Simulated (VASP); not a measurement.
# A slab model of Pb(110)-(1x2) missing row, part 3 of 3

Wanted: how Pb(110)-(1x2) missing row relaxes, and what it costs to take an electron out.

VASP 6.6.1; r2SCAN; plane waves and PAW (Pb).

So far. Step 2 (Relaxing the slab): The run ended after 12 ionic steps, 0.226 eV below its first step, once the forces on the free atoms met EDIFFG = -0.03. Step 3 (Vacuum level and density of states): The vacuum level lies 3.76 eV above the Fermi level at the upper face; both faces agree, as the slab has next to no dipole.

**4. Tunnelling image, filled states within 1 eV**

A partial density over this window, at constant height above the top atom, is the Tersoff-Hamann picture of a tunnelling image.

INCAR reads:

```
SYSTEM = Pb
PREC = Normal
ENCUT = 300
EDIFF = 1E-05
NELM = 120
ISMEAR = -1
SIGMA = 0.1
LREAL = .FALSE.
ALGO = Normal
METAGGA = R2SCAN
LASPH = .TRUE.
NBANDS = 40
LWAVE = .FALSE.
LCHARG = .FALSE.
ISTART = 1
LPARD = .TRUE.
NBMOD = -3
EINT = -1 0
LSEPB = .FALSE.
LSEPK = .FALSE.
```

POSCAR reads:

```
Pb
1.0
    9.9000000000      0.0000000000      0.0000000000
    0.0000000000      3.5001785669      0.0000000000
    0.0000000000      0.0000000000     24.0003571337
Pb
9
Direct
    0.0000000000      0.0000000000      0.3665917024
    0.5000000000      0.0000000000      0.3599176616
    0.2572176758      0.5000000000      0.4243788698
    0.7427823242      0.5000000000      0.4243788698
    0.0000000000      0.0000000000      0.5020592601
    0.5000000000      0.0000000000      0.5004405559
    0.2450953065      0.5000000000      0.5693284012
    0.7549046935      0.5000000000      0.5693284012
    0.0000000000      0.0000000000      0.6377376743
```

KPOINTS reads:

```
Automatic mesh
0
Gamma
3 8 1
0 0 0
```

Potentials, in the order of the species: Pb (PBE family, release 64).

The run starts from files that an earlier step left in the folder.

The run is started by

```bash
mpirun -np 4 vasp_std
```

The program printed:

```text
[banner, memory and clock lines left out]
running    4 mpi-ranks, on    1 nodes
 distrk:  each k-point on    4 cores,    1 groups
 distr:  one band on    1 cores,    4 groups

 POSCAR found type information on POSCAR Pb
 POSCAR found :  1 types and       9 ions
|                                                                             |
|               ----> ADVICE to this user running VASP <----                  |
|                                                                             |
|     You enforced a specific xc type in the INCAR file but a different       |
|     [... a line on the potential file left out ...]
|     I HOPE YOU KNOW WHAT YOU ARE DOING!                                     |
|                                                                             |

 LDA part: xc-table for (None), standard interpolation
 found WAVECAR, reading the header
 POSCAR, INCAR and KPOINTS ok, starting setup
 FFT: planning ... GRIDC
 FFT: planning ... GRID_SOFT
 FFT: planning ... GRID
 reading WAVECAR
 the WAVECAR file was read successfully
Calculating partial charge density.
NDMOD =  -3
Energy range w.r.t. Fermi energy from INCAR:   -1.000   0.000
Efermi =   -0.932
No KPOINTS given: use all of them.

*****************************************************
* Parameters from pardens
*****************************************************

NBMOD is set to  -3
Selected energy range (EINT)   -1.9316  -0.9316
Selected all k-points to calculate charge density.
k-point no.    1; bands inside the range    3
  15  16  17
k-point no.    2; bands inside the range    2
  15  16
k-point no.    3; bands inside the range    3
  15  16  17
k-point no.    4; bands inside the range    2
  15  16
k-point no.    5; bands inside the range    3
  16  17  18
k-point no.    6; bands inside the range    2
  16  17
k-point no.    7; bands inside the range    3
  18  19  20
k-point no.    8; bands inside the range    4
  18  19  20  21
k-point no.    9; bands inside the range    2
  19  20
k-point no.   10; bands inside the range    1
  19
Finished calculating partial charge density.
VASP will stop now.
```

It took 1.6 s on 4 MPI ranks of Intel Xeon 6975P-C (Granite Rapids), shared host; 4.5 s of CPU time.

From OUTCAR (step 4):

```text
The static configuration has the point symmetry C_2v.

 Found     10 irreducible k-points:

   NELECT =      36.0000    total number of electrons

[... 8 parts as in an earlier step ...]
```

Local density of states in the window along a and b. Constant height, 2.5 Å above the top atom.

Ten even steps from '_' (0.02 × 1e-3 e/Å³) to '@' (1.85 × 1e-3 e/Å³), each cell a mean:
```
@@@@%%**==--::..____________________________....::--++**%%@@
@@@@##**==--::..______________________________..::--++**%%@@
@@%%##**==--::..______________________________..::--==**%%@@
%%%%##++==::::..______________________________..::--==**##%%
%%%%**++==::::..______________________________..::--==++##%%
####**++==::....______________________________..::--==++**##
####**==--::....______________________________..::--==++**##
##**++==--::....______________________________....::--++****
****++==--::....______________________________....::--==++**
****++==--::....______________________________....::--==++**
****++==--::....______________________________....::--==++**
****++==--::....______________________________....::--==++**
****++==--::....______________________________....::--==++**
****++==--::....______________________________....::--++****
##****==--::....______________________________..::--==++**##
####**++--::....______________________________..::--==++**##
%%##**++==::....______________________________..::--==++##%%
%%%%##++==::::..______________________________..::--==**##%%
@@%%##++==--::..______________________________..::--==**##%%
@@@@##**==--::..______________________________..::--++**%%@@
@@@@%%**==--::..____________________________....::--++**%%@@
@@@@%%**==--::..____________________________....::--++**%%@@
```
Columns: along a (fractional) from 0 to 0.976; rows upwards: along b (fractional) from 0 to 0.969.

Partial charge density in the ca plane at fractional y = 0.000, with atoms of Pb within 0.2 Å of it. It is the smooth field of the valence electrons, not physical close to the nuclei.

Values in units of 1e-2 Å⁻³, 13 rows by 16 columns, each cell a mean:
```
 0.0  0.0  0.3  2.1  0.8  1.9  1.8  1.7  1.8  2.3  1.8  1.1  2.2  0.3  0.0  0.0
 0.0  0.0  0.2  1.3  2.9  2.4  1.1  1.5  1.8  1.6  2.9  3.1  1.2  0.2  0.0  0.0
 0.0  0.0  0.1  0.5  1.3  1.4  0.9  0.8  1.1  1.4  1.6  1.2  0.4  0.1  0.0  0.0
 0.0  0.0  0.1  0.5  1.2  1.4  1.0  0.8  1.1  1.4  1.0  0.4  0.1  0.0  0.0  0.0
 0.0  0.0  0.3  1.4  2.7  2.4  1.5  1.2  1.5  1.3  0.7  0.2  0.0  0.0  0.0  0.0
 0.0  0.1  0.6  3.3  1.9  3.2  2.8  1.6  2.2  1.5  0.4  0.1  0.0  0.0  0.0  0.0
 0.0  0.1  0.8  3.7 -2.0  2.6  3.5  0.4  1.8  1.8  0.4  0.1  0.0  0.0  0.0  0.0
 0.0  0.1  0.5  2.9  3.0  3.2  2.4  1.7  2.1  1.4  0.5  0.1  0.0  0.0  0.0  0.0
 0.0  0.0  0.2  1.0  2.2  2.1  1.3  1.0  1.3  1.3  0.8  0.3  0.1  0.0  0.0  0.0
 0.0  0.0  0.1  0.4  1.1  1.3  1.0  0.8  1.1  1.4  1.1  0.6  0.2  0.0  0.0  0.0
 0.0  0.0  0.1  0.6  1.6  1.6  0.9  0.8  1.2  1.4  1.9  1.6  0.5  0.1  0.0  0.0
 0.0  0.0  0.2  1.6  3.0  2.6  1.3  1.7  2.0  1.8  3.1  3.3  1.5  0.2  0.0  0.0
 0.0  0.0  0.4  2.1 -0.4  1.5  2.0  1.4  1.6  2.4  1.1 -0.2  2.3  0.3  0.0  0.0
```
Columns run along c (16.0 Å, from fractional 0.18 to 0.85 of the cell), rows up along a (9.9 Å). Atoms in or near the plane, at fractional coordinates: Pb at (0.37, 0.00), Pb at (0.36, 0.50), Pb at (0.50, 0.00), Pb at (0.50, 0.50), Pb at (0.64, 0.00).

Shared out to the nearest atoms, the partial charge density (by size) has 100 % on Pb; its largest share on one atom is 16 % (Pb2), and it takes 7 of the 9 atoms to pass 80 %.

Between its 5th and 95th percentile the partial density varies by a factor of 74, which sets the contrast of the image.

**5. Tunnelling image, empty states within 1 eV**

A partial density over this window, at constant height above the top atom, is the Tersoff-Hamann picture of a tunnelling image.

Edit INCAR of step 4 so:

```diff
@@ -17,3 +17,3 @@
 NBMOD = -3
-EINT = -1 0
+EINT = 0 1
 LSEPB = .FALSE.
```

POSCAR is that of step 4.

KPOINTS is that of step 4.

The run starts from files that an earlier step left in the folder.

The run is started by

```bash
mpirun -np 4 vasp_std
```

The program printed:

```text
 LDA part: xc-table for (None), standard interpolation
 found WAVECAR, reading the header
 POSCAR, INCAR and KPOINTS ok, starting setup
 FFT: planning ... GRIDC
 FFT: planning ... GRID_SOFT
 FFT: planning ... GRID
 reading WAVECAR
 the WAVECAR file was read successfully
Calculating partial charge density.
NDMOD =  -3
Energy range w.r.t. Fermi energy from INCAR:    0.000   1.000
Efermi =   -0.932
No KPOINTS given: use all of them.

NBMOD is set to  -3
Selected energy range (EINT)   -0.9316   0.0684
Selected all k-points to calculate charge density.
k-point no.    1; bands inside the range    0

k-point no.    2; bands inside the range    2
  17  18
k-point no.    3; bands inside the range    1
  18
k-point no.    4; bands inside the range    2
  17  18
k-point no.    5; bands inside the range    3
  19  20  21
k-point no.    6; bands inside the range    4
  18  19  20  21
k-point no.    7; bands inside the range    2
  21  22
k-point no.    8; bands inside the range    1
  22
k-point no.    9; bands inside the range    2
  21  22
k-point no.   10; bands inside the range    2
  20  21
Finished calculating partial charge density.
VASP will stop now.

[... 3 parts as in an earlier step ...]
```

It took 1.6 s on 4 MPI ranks.

Parts of OUTCAR (step 5):

```text
   NELECT =      36.0000    total number of electrons

[... 8 parts as in an earlier step ...]

[... 2 further parts left out ...]
```

Local density of states in the window along a and b. Constant height, 2.5 Å above the top atom.

Values in units of 1e-3 e/Å³, 12 rows by 16 columns, each cell a mean:
```
3.3 2.4 1.3 0.6 0.2 0.1 0.0 0.0 0.0 0.0 0.1 0.2 0.4 1.0 2.0 3.0
3.1 2.3 1.3 0.6 0.2 0.1 0.0 0.0 0.0 0.0 0.1 0.2 0.4 0.9 1.9 2.8
2.7 2.1 1.2 0.5 0.2 0.1 0.0 0.0 0.0 0.0 0.1 0.2 0.4 0.9 1.7 2.5
2.4 1.8 1.1 0.5 0.2 0.1 0.0 0.0 0.0 0.0 0.1 0.2 0.4 0.8 1.5 2.2
2.1 1.7 1.0 0.5 0.2 0.1 0.0 0.0 0.0 0.0 0.1 0.2 0.3 0.8 1.4 2.0
2.0 1.6 0.9 0.5 0.2 0.1 0.0 0.0 0.0 0.0 0.1 0.2 0.3 0.7 1.3 1.9
2.1 1.6 0.9 0.5 0.2 0.1 0.0 0.0 0.0 0.0 0.1 0.2 0.3 0.7 1.3 1.9
2.2 1.7 1.0 0.5 0.2 0.1 0.0 0.0 0.0 0.0 0.1 0.2 0.4 0.8 1.4 2.1
2.5 1.9 1.1 0.5 0.2 0.1 0.0 0.0 0.0 0.0 0.1 0.2 0.4 0.8 1.6 2.3
2.9 2.1 1.2 0.5 0.2 0.1 0.0 0.0 0.0 0.0 0.1 0.2 0.4 0.9 1.8 2.7
3.2 2.3 1.3 0.6 0.2 0.1 0.0 0.0 0.0 0.0 0.1 0.2 0.4 1.0 1.9 2.9
3.3 2.4 1.3 0.6 0.2 0.1 0.0 0.0 0.0 0.0 0.1 0.2 0.4 1.0 2.0 3.1
```
Columns: along a (fractional) from 0 to 0.976; rows upwards: along b (fractional) from 0 to 0.969.

Partial charge density in the ca plane at fractional y = 0.000, with atoms of Pb within 0.2 Å of it. It is the smooth field of the valence electrons, not physical close to the nuclei.

Values in units of 1e-2 Å⁻³, 13 rows by 16 columns, each cell a mean:
```
 0.0  0.1  0.6  2.4  0.3  3.4  1.4  1.1  1.4  1.9  2.4  0.6  2.4  0.5  0.1  0.0
 0.0  0.0  0.3  1.3  2.0  2.3  0.9  0.7  1.0  1.0  1.8  1.5  1.0  0.2  0.0  0.0
 0.0  0.0  0.1  0.4  0.7  0.9  0.8  0.4  0.7  1.0  0.9  0.6  0.3  0.1  0.0  0.0
 0.0  0.0  0.1  0.3  0.6  0.7  0.8  0.7  1.0  1.5  1.0  0.4  0.1  0.0  0.0  0.0
 0.0  0.0  0.2  0.9  1.6  1.2  0.8  1.7  1.9  1.4  0.8  0.2  0.0  0.0  0.0  0.0
 0.0  0.0  0.3  1.6  1.3  1.8  1.4  1.8  1.9  1.2  0.4  0.1  0.0  0.0  0.0  0.0
 0.0  0.0  0.4  1.5 -1.0  1.4  1.6  0.1  0.6  1.0  0.3  0.1  0.0  0.0  0.0  0.0
 0.0  0.0  0.3  1.5  1.9  1.8  1.2  2.2  2.3  1.2  0.5  0.1  0.0  0.0  0.0  0.0
 0.0  0.0  0.1  0.6  1.3  1.0  0.8  1.3  1.6  1.5  0.9  0.3  0.1  0.0  0.0  0.0
 0.0  0.0  0.1  0.3  0.5  0.7  0.8  0.6  0.9  1.4  1.0  0.4  0.1  0.0  0.0  0.0
 0.0  0.0  0.2  0.6  0.9  1.1  0.8  0.4  0.7  1.0  1.0  0.8  0.4  0.1  0.0  0.0
 0.0  0.1  0.4  1.6  2.3  2.9  1.0  0.9  1.1  1.2  2.2  1.7  1.4  0.3  0.0  0.0
 0.0  0.1  0.6  2.5 -0.9  3.2  1.5  1.1  1.5  2.1  2.2 -0.3  2.6  0.5  0.1  0.0
```
Columns run along c (16.0 Å, from fractional 0.18 to 0.85 of the cell), rows up along a (9.9 Å). Atoms in or near the plane, at fractional coordinates: Pb at (0.37, 0.00), Pb at (0.36, 0.50), Pb at (0.50, 0.00), Pb at (0.50, 0.50), Pb at (0.64, 0.00).

Shared out to the nearest atoms, the partial charge density (by size) has 100 % on Pb; its largest share on one atom is 17 % (Pb1), and it takes 7 of the 9 atoms to pass 80 %.

Between its 5th and 95th percentile the partial density varies by a factor of 159, which sets the contrast of the image.

**6. Putting the energies together**

This step: slab, r2SCAN; plane waves and PAW (VASP 6.6.1).

This step runs nothing: it gathers the runs above.

**7. Outcome**

| Property | Result |
| --- | --- |
| work function of the clean slab | 3.76 eV |

In words: The work function is 3.76 eV at both faces. The atom that ends on top (Pb) moved inwards by 0.19 Å, counted from the mean of all atoms. Spin-orbit coupling is left out, which matters for the heavy elements here. The cell in the plane was kept as given and was not relaxed here.

[Lines on the potential files, build, host, timing and source positions are cut from VASP's logs without a mark.]

[Logs are printed without paths, hosts, clocks, repeated set-up lines and the standing remarks that a program may print on its own settings, such as how far it seeks lower states.]

[Hosts, paths, dates, database ids (printed as entryN), source tags and the programs' standing remarks are cut or masked in the printed files.]

[Runs that stopped without an error message from VASP are left out.]

[In band tables of VASP the shares of atoms and orbitals are scaled to a sum of 1 inside the atoms' spheres.]
